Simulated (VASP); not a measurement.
```
CELL_PARAMETERS angstrom
      9.17585    -4.80660     0.00041
      9.17585     4.80660     0.00041
      6.65764     0.00000     7.93570
ATOMIC_POSITIONS crystal
  Al 0.17600 0.17600 0.17600
  Al 0.07400 0.07400 0.07400
  Al 0.32271 0.32575 0.32084
  Al 0.42600 0.42600 0.92600
  Al 0.17600 0.17600 0.67600
  Al 0.07400 0.07400 0.57400
  Al 0.32400 0.32400 0.82400
  Al 0.42600 0.92600 0.42600
  Al 0.17600 0.67600 0.17600
  Al 0.07400 0.57400 0.07400
  Al 0.32400 0.82400 0.32400
  Al 0.42600 0.92600 0.92600
  Al 0.17600 0.67600 0.67600
  Al 0.08027 0.57589 0.56881
  Al 0.32400 0.82400 0.82400
  Al 0.92600 0.42600 0.42600
  Al 0.67600 0.17600 0.17600
  Al 0.57400 0.07400 0.07400
  Al 0.82400 0.32400 0.32400
  Al 0.92600 0.42600 0.92600
  Al 0.67600 0.17600 0.67600
  Al 0.57509 0.07017 0.57406
  Al 0.82400 0.32400 0.82400
  Al 0.92600 0.92600 0.42600
  Al 0.67600 0.67600 0.17600
  Al 0.57516 0.56983 0.07693
  Al 0.82400 0.82400 0.32400
  Al 0.92600 0.92600 0.92600
  Al 0.67600 0.67600 0.67600
  Al 0.57400 0.57400 0.57400
  Al 0.82400 0.82400 0.82400
  O  0.22200 0.02800 0.37500
  O  0.02800 0.37500 0.22200
  O  0.27800 0.47200 0.12500
  O  0.12500 0.27800 0.47200
  O  0.47200 0.12500 0.27800
  O  0.37500 0.22200 0.02800
  O  0.22200 0.02800 0.87500
  O  0.02800 0.37500 0.72200
  O  0.12500 0.27800 0.97200
  O  0.47200 0.12500 0.77800
  O  0.36928 0.22505 0.53312
  O  0.22041 0.53467 0.37048
  O  0.02800 0.87500 0.22200
  O  0.27800 0.97200 0.12500
  O  0.12500 0.77800 0.47200
  O  0.47483 0.62126 0.27383
  O  0.37500 0.72200 0.02800
  O  0.22200 0.52800 0.87500
  O  0.02800 0.87500 0.72200
  O  0.27800 0.97200 0.62500
  O  0.12500 0.77800 0.97200
  O  0.47200 0.62500 0.77800
  O  0.37500 0.72200 0.52800
  O  0.72200 0.02800 0.37500
  O  0.53182 0.37201 0.21760
  O  0.77800 0.47200 0.12500
  O  0.62680 0.27552 0.47043
  O  0.97200 0.12500 0.27800
  O  0.87500 0.22200 0.02800
  O  0.72200 0.02800 0.87500
  O  0.52800 0.37500 0.72200
  O  0.77800 0.47200 0.62500
  O  0.62500 0.27800 0.97200
  O  0.97200 0.12500 0.77800
  O  0.87500 0.22200 0.52800
  O  0.72200 0.52800 0.37500
  O  0.52800 0.87500 0.22200
  O  0.77800 0.97200 0.12500
  O  0.62500 0.77800 0.47200
  O  0.97200 0.62500 0.27800
  O  0.87500 0.72200 0.02800
  O  0.72200 0.52800 0.87500
  O  0.52800 0.87500 0.72200
  O  0.77800 0.97200 0.62500
  O  0.62500 0.77800 0.97200
  O  0.97200 0.62500 0.77800
  O  0.87500 0.72200 0.52800
```

These are PBE GGA, VASP's PBE PAW potentials (set 64) (plane waves; VASP 6.6.1) values and carry that method's errors. Run with PREC = Normal, LREAL = Auto, ISYM = 0, EDIFF = 1E-5, 400 eV cut-off, 1×1×1 Γ-centred mesh, Gaussian smearing of 0.050 eV, potentials Al O. Starting moments (MAGMOM): 78*0.0385. The cell's moment is fixed (NUPDOWN = 3), which holds the neutral cell in an excited high-spin state, not its ground state: after relaxation the highest filled spin-up level (8.39 eV) lies above the lowest empty spin-down level (5.81 eV).

At this cut-off the stress carries a Pulay error, which pulls relaxed volumes low. The supercell is sampled at Γ alone, which is coarse: total energies, pressure and levels can be off, energies of defects by several tenths of an eV.

Task: The ions are relaxed. What does this cell relax into?

Result: 
```
CELL_PARAMETERS angstrom
      9.17585    -4.80660     0.00041
      9.17585     4.80660     0.00041
      6.65764     0.00000     7.93570
ATOMIC_POSITIONS crystal
  Al 0.17614 0.17484 0.17744
  Al 0.07449 0.07331 0.07395
  Al 0.32789 0.33114 0.33113
  Al 0.42443 0.42782 0.92847
  Al 0.17360 0.17529 0.67809
  Al 0.07531 0.07543 0.57254
  Al 0.32424 0.32243 0.82802
  Al 0.42664 0.92833 0.42483
  Al 0.17610 0.67775 0.17405
  Al 0.07360 0.57330 0.07656
  Al 0.32348 0.82255 0.32517
  Al 0.42684 0.92544 0.92474
  Al 0.17210 0.67985 0.68029
  Al 0.07489 0.57564 0.56455
  Al 0.32460 0.82378 0.82397
  Al 0.92732 0.42478 0.42736
  Al 0.67956 0.17109 0.17534
  Al 0.57227 0.07499 0.07470
  Al 0.82536 0.32474 0.32171
  Al 0.92686 0.42708 0.92458
  Al 0.67661 0.17659 0.67630
  Al 0.56584 0.08605 0.56909
  Al 0.82314 0.32595 0.82367
  Al 0.92403 0.92644 0.42639
  Al 0.67765 0.67663 0.17615
  Al 0.57091 0.56757 0.08330
  Al 0.82263 0.82300 0.32541
  Al 0.92631 0.92712 0.92630
  Al 0.67421 0.67760 0.67761
  Al 0.57362 0.57322 0.57353
  Al 0.82485 0.82387 0.82480
  O  0.22189 0.02586 0.37590
  O  0.02850 0.37419 0.22197
  O  0.27758 0.47250 0.12569
  O  0.12511 0.27754 0.47224
  O  0.47153 0.12572 0.27817
  O  0.37407 0.22221 0.02902
  O  0.22062 0.02718 0.87619
  O  0.03241 0.37671 0.71991
  O  0.12471 0.27858 0.97222
  O  0.46947 0.12716 0.77769
  O  0.37032 0.21087 0.53266
  O  0.20935 0.53276 0.37270
  O  0.02723 0.87560 0.22213
  O  0.27884 0.97181 0.12462
  O  0.12826 0.77084 0.47456
  O  0.47750 0.64132 0.25892
  O  0.37591 0.72151 0.02724
  O  0.22158 0.52939 0.87601
  O  0.02684 0.87732 0.72201
  O  0.27705 0.96698 0.62646
  O  0.12452 0.77899 0.97159
  O  0.47176 0.62479 0.77833
  O  0.37443 0.71617 0.52892
  O  0.72134 0.02771 0.37512
  O  0.53389 0.37082 0.20653
  O  0.77973 0.47057 0.12408
  O  0.64327 0.26025 0.47379
  O  0.97413 0.12307 0.27837
  O  0.87688 0.22078 0.02628
  O  0.72073 0.02917 0.87568
  O  0.52587 0.37592 0.72033
  O  0.77818 0.47217 0.62530
  O  0.62586 0.27762 0.96803
  O  0.97117 0.12609 0.77930
  O  0.87649 0.22174 0.53007
  O  0.72157 0.52679 0.37544
  O  0.52944 0.87611 0.22278
  O  0.77887 0.97108 0.12499
  O  0.62366 0.77768 0.47256
  O  0.96730 0.62639 0.27757
  O  0.87578 0.72169 0.02729
  O  0.72270 0.52839 0.87497
  O  0.52772 0.87710 0.72070
  O  0.77970 0.96996 0.62586
  O  0.62632 0.78037 0.96887
  O  0.97599 0.62395 0.77649
  O  0.87281 0.72315 0.52853
``` The cell ends with 3.00 μB, on the first 30 sites 0.00 0.00 0.00 0.00 0.00 0.00 0.07 0.00 0.00 0.00 0.00 0.00 0.03 0.02 0.00 0.00 0.00 0.00 0.00 0.00 0.00 0.00 0.00 0.00 0.00 0.00 0.00 0.00 0.00 0.00 μB.

Task: How much energy does the relaxation gain?

Result: The energy (σ→0) changes by -15.0 meV/atom, in 14 ionic steps.

| step | E(σ→0) (eV) | max force (eV/Å) | pressure (GPa) | volume (Å³) |
|---|---|---|---|---|
| 1 | -574.4252 | 2.642 | -6.56 | 699.98 |
| 2 | -575.2751 | 0.821 | -5.96 | 699.98 |
| 3 | -575.2779 | 0.802 | -6.02 | 699.98 |
| 4 | -575.5078 | 0.338 | -5.73 | 699.98 |
| 5 | -575.5078 | 0.343 | -5.74 | 699.98 |
| 6 | -575.5693 | 0.194 | -5.63 | 699.98 |
| 7 | -575.5698 | 0.223 | -5.62 | 699.98 |
| 8 | -575.5890 | 0.103 | -5.56 | 699.98 |
| 9 | -575.5890 | 0.107 | -5.56 | 699.98 |
| 10 | -575.5950 | 0.064 | -5.52 | 699.98 |
| 11 | -575.5952 | 0.061 | -5.52 | 699.98 |
| 12 | -575.5972 | 0.038 | -5.50 | 699.98 |
| 13 | -575.5974 | 0.039 | -5.50 | 699.98 |
| 14 | -575.5983 | 0.022 | -5.49 | 699.98 |

The cell is a supercell with a defect, built from Al2O3 (corundum): vac_Al-vac_O.
